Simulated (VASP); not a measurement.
Method: MS2 meta-GGA, VASP's PBE PAW potentials (set 64) (plane waves; VASP).

Input for VASP

**POSCAR**
```
Be
1
    1.1306561784    -1.9583537788    -0.0000000000
    1.1306561784     1.9583537788     0.0000000000
    0.0000000000    -0.0000000000     3.5431197212
Be
2
Direct
  0.3333330000   0.6666670000   0.2500000000
  0.6666670000   0.3333330000   0.7500000000
```

### KPOINTS
```
Automatic
0
Gamma
17 17 9
0 0 0
```

INCAR:
```
ISIF=3   # ions, shape and volume
NSW=60
LMIXTAU=.TRUE.
ISMEAR=1   # Methfessel-Paxton
EDIFFG=-0.01
LCHARG=.FALSE.
SIGMA=0.1
EDIFF=1E-6
METAGGA=MS2
LREAL=.FALSE.   # projection in real space or not
NELM=100
LASPH=.TRUE.   # aspherical one-centre terms
LWAVE=.FALSE.
IBRION=2
PREC=Accurate
ALGO=Normal
ENCUT=520
SYSTEM=Be
```

POTCAR, in this order: Be (PBE.64 set). Program: vasp_std.

Output of the run:

OUTCAR:
```
 ion  position               nearest neighbor table
   1  0.333  0.667  0.250-   2 2.20   2 2.20   2 2.20   2 2.20   2 2.20   2 2.20
   2  0.667  0.333  0.750-   1 2.20   1 2.20   1 2.20   1 2.20   1 2.20   1 2.20
  LATTYP: Found a hexagonal cell.
 ALAT       =     2.2613122112
 C/A-ratio  =     1.5668423421
 Subroutine PRICEL returns:
 Original cell was already a primitive cell.
 Subroutine GETGRP returns: Found 24 space group operations
The static configuration has the point symmetry D_3d.
 The point group associated with its full space group is D_6h.
The dynamic configuration has the point symmetry D_3d.
 Subroutine INISYM returns: Found 24 space group operations
 Subroutine IBZKPT returns following result:
 Found    165 irreducible k-points:

 Following reciprocal coordinates:
            Coordinates               Weight
  0.000000  0.000000  0.000000      1.000000
  0.058824  0.000000  0.000000      6.000000
  0.117647  0.000000  0.000000      6.000000
  0.176471  0.000000  0.000000      6.000000
  0.235294  0.000000  0.000000      6.000000
  0.294118  0.000000  0.000000      6.000000
  0.352941  0.000000  0.000000      6.000000
  0.411765  0.000000  0.000000      6.000000
  0.470588  0.000000  0.000000      6.000000
  0.058824  0.058824  0.000000      6.000000
  0.117647  0.058824  0.000000     12.000000
  0.176471  0.058824  0.000000     12.000000
  0.235294  0.058824  0.000000     12.000000
  0.294118  0.058824  0.000000     12.000000
  0.352941  0.058824  0.000000     12.000000
  0.411765  0.058824  0.000000     12.000000
  0.470588  0.058824  0.000000      6.000000
  0.117647  0.117647  0.000000      6.000000
  0.176471  0.117647  0.000000     12.000000
  0.235294  0.117647  0.000000     12.000000
  0.294118  0.117647  0.000000     12.000000
  0.352941  0.117647  0.000000     12.000000
  0.411765  0.117647  0.000000     12.000000
  0.176471  0.176471  0.000000      6.000000
  0.235294  0.176471  0.000000     12.000000
  0.294118  0.176471  0.000000     12.000000
  0.352941  0.176471  0.000000     12.000000
  0.411765  0.176471  0.000000      6.000000
  0.235294  0.235294  0.000000      6.000000
  0.294118  0.235294  0.000000     12.000000
  0.352941  0.235294  0.000000     12.000000
  0.294118  0.294118  0.000000      6.000000
  0.352941  0.294118  0.000000      6.000000
  0.000000  0.000000  0.111111      2.000000
  0.058824  0.000000  0.111111     12.000000
  0.117647  0.000000  0.111111     12.000000
  0.176471  0.000000  0.111111     12.000000
  0.235294  0.000000  0.111111     12.000000
  0.294118  0.000000  0.111111     12.000000
  0.352941  0.000000  0.111111     12.000000
   k-points           NKPTS =    165   k-points in BZ     NKDIM =    165   number of bands    NBANDS=      6
   number of dos      NEDOS =    301   number of ions     NIONS =      2
   total plane-waves  NPLWV =   9072
   dimension x,y,z NGX =    18 NGY =   18 NGZ =   28
   dimension x,y,z NGXF=    36 NGYF=   36 NGZF=   56
   ions per type =               2
   PREC   = accura    normal or accurate (medium, high low for compatibility)
   ISTART =      0    job   : 0-new  1-cont  2-samecut
   ICHARG =      2    charge: 1-file 2-atom 10-const
   ISPIN  =      1    spin polarized calculation?
   LNONCOLLINEAR =      F non collinear calculations
   LSORBIT =      F    spin-orbit coupling
   INIWAV =      1    electr: 0-lowe 1-rand  2-diag
   ENCUT  =  520.0 eV  38.22 Ry    6.18 a.u.   4.20  4.20  6.59*2*pi/ulx,y,z
   NELM   =    100;   NELMIN=  2; NELMDL= -5     # of ELM steps
   EDIFF  = 0.1E-05   stopping-criterion for ELM
   LREAL  =      F    real-space projection
...
```

OSZICAR:
```
       N       E                     dE             d eps       ncg     rms          rms(c)
DAV:   1    -0.573903653078E+01   -0.57390E+01   -0.17964E+03  1998   0.554E+02
DAV:   2    -0.111893825088E+02   -0.54503E+01   -0.51886E+01  3000   0.664E+01
DAV:   3    -0.112207791244E+02   -0.31397E-01   -0.31404E-01  2520   0.477E+00
DAV:   4    -0.112208141403E+02   -0.35016E-04   -0.35016E-04  3000   0.137E-01
DAV:   5    -0.112208141820E+02   -0.41685E-07   -0.42063E-07  2532   0.188E-03    0.123E+00
DAV:   6    -0.984132569312E+01    0.13795E+01   -0.14466E-01  1980   0.393E+00    0.799E-01
DAV:   7    -0.975896746074E+01    0.82358E-01   -0.13421E-01  1980   0.366E+00    0.130E-01
DAV:   8    -0.986592984592E+01   -0.10696E+00   -0.88749E-02  1980   0.243E+00    0.148E-01
DAV:   9    -0.974501613232E+01    0.12091E+00   -0.70065E-02  1980   0.297E+00    0.220E-01
DAV:  10    -0.975146163224E+01   -0.64455E-02   -0.13757E-03  2706   0.524E-01    0.197E-01
DAV:  11    -0.988453646130E+01   -0.13307E+00   -0.13551E-01  1980   0.376E+00    0.404E-02
DAV:  12    -0.988544581161E+01   -0.90935E-03   -0.24582E-03  2946   0.567E-01    0.263E-02
DAV:  13    -0.988546422878E+01   -0.18417E-04   -0.61285E-05  2244   0.113E-01    0.249E-02
DAV:  14    -0.988546558348E+01   -0.13547E-05   -0.75424E-05  2058   0.131E-01    0.638E-03
DAV:  15    -0.988547524588E+01   -0.96624E-05   -0.37235E-05  2190   0.877E-02    0.632E-03
DAV:  16    -0.988547535898E+01   -0.11310E-06   -0.86502E-07  2670   0.859E-03
   1 F= -.98854754E+01 E0= -.98854757E+01  d E =-.988548E+01
       N       E                     dE             d eps       ncg     rms          rms(c)
DAV:   1    -0.988548498035E+01   -0.97345E-05   -0.69214E-05  2484   0.600E-02    0.466E-03
DAV:   2    -0.988548484824E+01    0.13211E-06   -0.29124E-06  2208   0.194E-02
   2 F= -.98854848E+01 E0= -.98854840E+01  d E =-.948926E-05
```

File OUTCAR:
```
------------------------ aborting loop because EDIFF is reached ----------------------------------------
  FORCE on cell =-STRESS in cart. coord.  units (eV):
  Direction    XX          YY          ZZ          XY          YZ          ZX
  --------------------------------------------------------------------------------------
  Total       -0.0018614     -0.0018614      0.0023927      0.0000000     -0.0000000     -0.0000000
  in kB       -0.1900288     -0.1900288      0.2442712      0.0000000     -0.0000000     -0.0000000
  external PRESSURE =      -0.0452622 kB  Pullay stress =       0.0000000 kB
  volume of cell :       15.69
      direct lattice vectors                 reciprocal lattice vectors
     1.130483493 -1.958054679 -0.000000000     0.442288634 -0.255355484 -0.000000000
     1.130483493  1.958054679  0.000000000     0.442288634  0.255355484 -0.000000000
     0.000000000 -0.000000000  3.544924004     0.000000000 -0.000000000  0.282093494
 POSITION                                       TOTAL-FORCE (eV/Angst)
 -----------------------------------------------------------------------------------
      1.13048      0.65269      0.88623        -0.000000      0.000000      0.000000
      1.13048     -0.65269      2.65869         0.000000     -0.000000      0.000000
 -----------------------------------------------------------------------------------
    total drift:                                0.000000     -0.000004      0.000005
  FREE ENERGIE OF THE ION-ELECTRON SYSTEM (eV)
  ---------------------------------------------------
  free  energy   TOTEN  =        -9.8854848482 eV

  energy  without entropy=       -9.8854821813  energy(sigma->0) =       -9.88548396

 reached required accuracy - stopping structural energy minimisation
```
(Selected blocks of OUTCAR.)

File CONTCAR:
```
Be
   1.00000000000000
     1.1304834928124443   -1.9580546786656314   -0.0000000000000000
     1.1304834928124443    1.9580546786656314    0.0000000000000000
     0.0000000000000000   -0.0000000000000000    3.5449240039963681
  Be
     2
Direct
     0.3333330000000032    0.6666669999999968    0.2500000000000000
     0.6666669999999968    0.3333330000000032    0.7500000000000000
```

### OUTCAR
```
 val. band max:        6.9232254913   @ k =   0.2941   0.2353   0.0000

 cond. band min:       6.9893082419   @ k =   0.2941   0.2941   0.1111


 Fermi energy:         6.9592388570

 k-point     1 :       0.0000    0.0000    0.0000
  band No.  band energies     occupation
      1      -4.6998      2.00000
      2       2.7142      2.00000
      3       8.1503     -0.00000
      4      23.9201      0.00000
      5      23.9202      0.00000
      6      26.6278      0.00000

 k-point     2 :       0.0588    0.0000    0.0000
  band No.  band energies     occupation
      1      -4.5962      2.00000
      2       2.8482      2.00000
      3       8.1803     -0.00000
      4      23.0318      0.00000
      5      23.2583      0.00000
      6      26.6600      0.00000

 k-point     3 :       0.1176    0.0000    0.0000
  band No.  band energies     occupation
      1      -4.2853      2.00000
      2       3.2495      2.00000
      3       8.2620     -0.00000
      4      20.9471      0.00000
      5      22.0051      0.00000
      6      26.6421      0.00000

 k-point     4 :       0.1765    0.0000    0.0000
  band No.  band energies     occupation
      1      -3.7666      2.00000
      2       3.9166      2.00000
      3       8.3594     -0.00000
      4      18.4808      0.00000
      5      20.7218      0.00000
      6      26.3312      0.00000

 k-point     5 :       0.2353    0.0000    0.0000
  band No.  band energies     occupation
      1      -3.0401      2.00000
      2       4.8466      2.00000
      3       8.3669     -0.00000
      4      16.1592      0.00000
      5      19.5719      0.00000
      6      24.3472      0.00000

 k-point     6 :       0.2941    0.0000    0.0000
  band No.  band energies     occupation
      1      -2.1075      2.00000
      2       6.0328      2.00000
      3       8.0293     -0.00000
      4      14.4304      0.00000
      5      18.6167      0.00000
      6      21.6713      0.00000
...
```

The compound is Be in the hcp structure. This run relaxes it. Symmetry was kept, so distortions that lower it aren't found. The start is the result of an earlier pass.
